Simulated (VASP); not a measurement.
A hop in Al (fcc): Cu adatom between hollow sites of the close-packed face, in a supercell of 28 atoms. Nudged elastic band with 3 images between relaxed ends, without a climbing image, so the barrier is a lower bound. Method: PBE GGA, VASP's PBE PAW potentials (set 64) (plane waves; VASP). Numerical set-up: PREC = Normal, LREAL = Auto, ISYM = 0, 400 eV cut-off, 2×2×1 Monkhorst-Pack mesh, first-order Methfessel-Paxton smearing of 0.10 eV, potentials Al Cu.

The cell holds a wide vacuum, so values per volume refer to the whole cell.

First end (POSCAR):

```
Al27Cu
1.0
     8.561153    0.000000    0.000000
     4.280577    7.414177    0.000000
     0.000000    0.000000   20.940951
Al Cu
27 1
Direct
     0.111111    0.111110    0.443046
     0.444796    0.112373    0.444457
     0.776164    0.112373    0.444457
     0.112375    0.444795    0.444457
     0.444444    0.444443    0.446829
     0.776164    0.444796    0.444459
     0.112373    0.776164    0.444459
     0.444797    0.776162    0.444459
     0.777779    0.777778    0.441652
     0.889714    0.221817    0.553661
     0.221808    0.221806    0.553661
     0.555011    0.223312    0.558886
     0.888580    0.556202    0.554138
     0.223307    0.555017    0.558886
     0.555018    0.555017    0.558886
     0.888571    0.888589    0.554139
     0.221815    0.889712    0.553661
     0.556200    0.888578    0.554137
     0.000208    0.000207    0.663421
     0.332920    0.000200    0.663418
     0.667239    0.998855    0.666056
     0.000202    0.332919    0.663418
     0.325935    0.325933    0.669351
     0.681445    0.325943    0.669358
     0.998855    0.667239    0.666055
     0.325944    0.681443    0.669358
     0.667243    0.667241    0.666052
     0.444424    0.444420    0.748844
```

Last end:

```
Al27Cu
1.0
     8.561153    0.000000    0.000000
     4.280577    7.414177    0.000000
     0.000000    0.000000   20.940951
Al Cu
27 1
Direct
     0.111437    0.111437    0.442841
     0.443778    0.111440    0.442841
     0.777452    0.111738    0.443274
     0.111440    0.443777    0.442841
     0.444572    0.444572    0.446370
     0.777518    0.444569    0.446371
     0.111739    0.777452    0.443274
     0.444570    0.777518    0.446371
     0.777459    0.777459    0.443279
     0.889063    0.222200    0.555068
     0.222220    0.222220    0.553874
     0.555390    0.222192    0.555073
     0.889069    0.555396    0.555067
     0.222192    0.555390    0.555073
     0.555553    0.555553    0.562497
     0.888889    0.888888    0.553038
     0.222199    0.889068    0.555075
     0.555396    0.889069    0.555067
    -0.001076   -0.001076    0.664212
     0.332546    0.001569    0.664948
     0.668816    0.998936    0.664210
     0.001569    0.332546    0.664948
     0.332545    0.332545    0.664946
     0.672945    0.320773    0.669894
     0.998936    0.668816    0.664210
     0.320774    0.672944    0.669894
     0.672979    0.672978    0.669877
     0.555587    0.555586    0.749231
```

Q: Predict the energy profile and the barrier.

A: 
```
image  path length (Å)  E − E(first end) (eV)
-----  ---------------  ---------------------
0                 0.00                  0.000
1                 0.51                  0.032
2                 1.03                  0.040
3                 1.54                  0.051
4                 2.05                  0.034
```
The highest image is number 3 (counting the first end as 0), 1.54 Å along the path. The barrier is 0.05 eV forward and 0.02 eV back; the ends differ by 0.03 eV.

The slab is only three Al layers thick and the 2×2×1 mesh is coarse for a metal. Energies this small can change by as much as their own size with a thicker slab or a denser mesh, so the profile shows a very low barrier rather than its exact height.
